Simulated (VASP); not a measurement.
All values below come from r2SCAN meta-GGA, VASP's PBE PAW potentials (set 64) (plane waves; VASP 6.6.1).

A VASP calculation is set up with these files.

INCAR:
```
SIGMA = 0.1   # width (eV)
EDIFF = 1E-6   # SCF stop (eV)
METAGGA = R2SCAN
SYSTEM = HfN
LREAL = F
NELM = 100
ALGO = Normal   # blocked Davidson
ISIF = 3   # ions, shape and volume
NSW = 60   # most ionic steps
PREC = Accurate
LMAXMIX = 6   # l cut-off of mixed one-centre charges
ISMEAR = 1   # Methfessel-Paxton
LASPH = T   # aspherical one-centre terms
LWAVE = F
ENCUT = 520   # plane-wave cut-off (eV)
IBRION = 2   # conjugate gradients
EDIFFG = -0.01
LCHARG = F
LMIXTAU = T
```

**POSCAR**
```
HfN
1.0
  0.0000000000   2.2558600000   2.2558600000
  2.2558600000   0.0000000000   2.2558600000
  2.2558600000   2.2558600000   0.0000000000
Hf N
1 1
Cartesian
  0.0000000000   0.0000000000   0.0000000000
  2.2558600000   2.2558600000   2.2558600000
```

KPOINTS:
```
Automatic mesh
0
G
 13 13 13
```

POTCAR, in this order: Hf_pv N (PBE.64 set). Program: vasp_std.

What VASP printed:

**OUTCAR**
```
 ion  position               nearest neighbor table
   1  0.000  0.000  0.000-   2 2.26   2 2.26   2 2.26   2 2.26   2 2.26   2 2.26
   2  0.500  0.500  0.500-   1 2.26   1 2.26   1 2.26   1 2.26   1 2.26   1 2.26
  LATTYP: Found a face centered cubic cell.
 ALAT       =     4.5117200000
 Subroutine PRICEL returns:
 Original cell was already a primitive cell.
 Subroutine GETGRP returns: Found 48 space group operations
The static configuration has the point symmetry O_h .
The dynamic configuration has the point symmetry O_h .
 Subroutine INISYM returns: Found 48 space group operations
 Subroutine IBZKPT returns following result:
 Found     84 irreducible k-points:

 Following reciprocal coordinates:
            Coordinates               Weight
  0.000000  0.000000  0.000000      1.000000
  0.076923  0.000000  0.000000      8.000000
  0.153846  0.000000  0.000000      8.000000
  0.230769  0.000000  0.000000      8.000000
  0.307692  0.000000  0.000000      8.000000
  0.384615  0.000000  0.000000      8.000000
  0.461538  0.000000  0.000000      8.000000
  0.076923  0.076923  0.000000      6.000000
  0.153846  0.076923  0.000000     24.000000
  0.230769  0.076923  0.000000     24.000000
  0.307692  0.076923  0.000000     24.000000
  0.384615  0.076923  0.000000     24.000000
  0.461538  0.076923  0.000000     24.000000
 -0.461538  0.076923  0.000000     24.000000
 -0.384615  0.076923  0.000000     24.000000
 -0.307692  0.076923  0.000000     24.000000
 -0.230769  0.076923  0.000000     24.000000
 -0.153846  0.076923  0.000000     24.000000
 -0.076923  0.076923  0.000000     12.000000
  0.153846  0.153846  0.000000      6.000000
  0.230769  0.153846  0.000000     24.000000
  0.307692  0.153846  0.000000     24.000000
  0.384615  0.153846  0.000000     24.000000
  0.461538  0.153846  0.000000     24.000000
...
```

**OSZICAR**
```
       N       E                     dE             d eps       ncg     rms          rms(c)
DAV:   1     0.178434998291E+01    0.17843E+01   -0.86185E+03  1848   0.134E+03
DAV:   2    -0.628405888590E+02   -0.64625E+02   -0.61483E+02  2478   0.269E+02
DAV:   3    -0.651678587468E+02   -0.23273E+01   -0.23063E+01  2432   0.437E+01
DAV:   4    -0.651899288856E+02   -0.22070E-01   -0.21972E-01  2223   0.409E+00
DAV:   5    -0.651903922628E+02   -0.46338E-03   -0.46300E-03  2407   0.414E-01    0.538E+01
DAV:   6    -0.576323005029E+02    0.75581E+01   -0.10622E+01  2176   0.274E+01    0.388E+01
DAV:   7    -0.589829876681E+02   -0.13507E+01   -0.85107E-01  2209   0.955E+00    0.236E+01
DAV:   8    -0.561453265333E+02    0.28377E+01   -0.62825E-01  2106   0.928E+00    0.862E+00
DAV:   9    -0.581608957313E+02   -0.20156E+01   -0.72831E-01  2091   0.970E+00    0.363E+00
DAV:  10    -0.582564621981E+02   -0.95566E-01   -0.29312E-01  2192   0.500E+00    0.243E+00
DAV:  11    -0.582355782292E+02    0.20884E-01   -0.19510E-02  2077   0.146E+00    0.137E+00
DAV:  12    -0.582352165253E+02    0.36170E-03   -0.12906E-02  2205   0.799E-01    0.471E-01
DAV:  13    -0.582350128553E+02    0.20367E-03   -0.25619E-03  2267   0.447E-01    0.437E-02
DAV:  14    -0.582353251516E+02   -0.31230E-03   -0.25274E-04  2028   0.174E-01    0.367E-02
DAV:  15    -0.582352929661E+02    0.32186E-04   -0.17350E-04  2339   0.136E-01    0.419E-02
DAV:  16    -0.582353069168E+02   -0.13951E-04   -0.79065E-06  2141   0.365E-02    0.477E-02
DAV:  17    -0.582352997556E+02    0.71612E-05   -0.16061E-05  2230   0.390E-02    0.171E-02
DAV:  18    -0.582353424526E+02   -0.42697E-04   -0.32101E-06  1977   0.270E-02    0.183E-02
DAV:  19    -0.582353403769E+02    0.20757E-05   -0.40895E-07  1005   0.680E-03    0.123E-02
DAV:  20    -0.582353444280E+02   -0.40511E-05   -0.72897E-07  1005   0.709E-03    0.372E-03
DAV:  21    -0.582353422797E+02    0.21483E-05   -0.21210E-07   999   0.508E-03    0.249E-04
DAV:  22    -0.582353423888E+02   -0.10908E-06   -0.26815E-08   999   0.155E-03
   1 F= -.58235342E+02 E0= -.58235204E+02  d E =-.582353E+02
```

File OUTCAR:
```
------------------------ aborting loop because EDIFF is reached ----------------------------------------
  FORCE on cell =-STRESS in cart. coord.  units (eV):
  Direction    XX          YY          ZZ          XY          YZ          ZX
  --------------------------------------------------------------------------------------
  Total       -0.0154880     -0.0154880     -0.0154880      0.0000000      0.0000000      0.0000000
  in kB       -1.0807846     -1.0807846     -1.0807846      0.0000000      0.0000000      0.0000000
  external PRESSURE =      -1.0807846 kB  Pullay stress =       0.0000000 kB
  volume of cell :       22.96
      direct lattice vectors                 reciprocal lattice vectors
     0.000000000  2.255860000  2.255860000    -0.221644960  0.221644960  0.221644960
     2.255860000  0.000000000  2.255860000     0.221644960 -0.221644960  0.221644960
     2.255860000  2.255860000  0.000000000     0.221644960  0.221644960 -0.221644960
 POSITION                                       TOTAL-FORCE (eV/Angst)
 -----------------------------------------------------------------------------------
      0.00000      0.00000      0.00000         0.000000      0.000000      0.000000
      2.25586      2.25586      2.25586        -0.000000     -0.000000     -0.000000
 -----------------------------------------------------------------------------------
    total drift:                                0.000000     -0.000000     -0.000000
  FREE ENERGIE OF THE ION-ELECTRON SYSTEM (eV)
  ---------------------------------------------------
  free  energy   TOTEN  =       -58.2353423888 eV

  energy  without entropy=      -58.2349281669  energy(sigma->0) =      -58.23520431

 reached required accuracy - stopping structural energy minimisation
```
(Selected blocks of OUTCAR.)

The structure comes from a computed database's HfN entry (Fm-3m); how it stands against other phases isn't given here. The relaxation at this level stopped at its first step, as the starting cell already met the EDIFFG criterion, so the cell is unchanged and a pressure of about -1.1 kB remains. The electron count is odd and the run is not spin-polarised, which forces a metal.
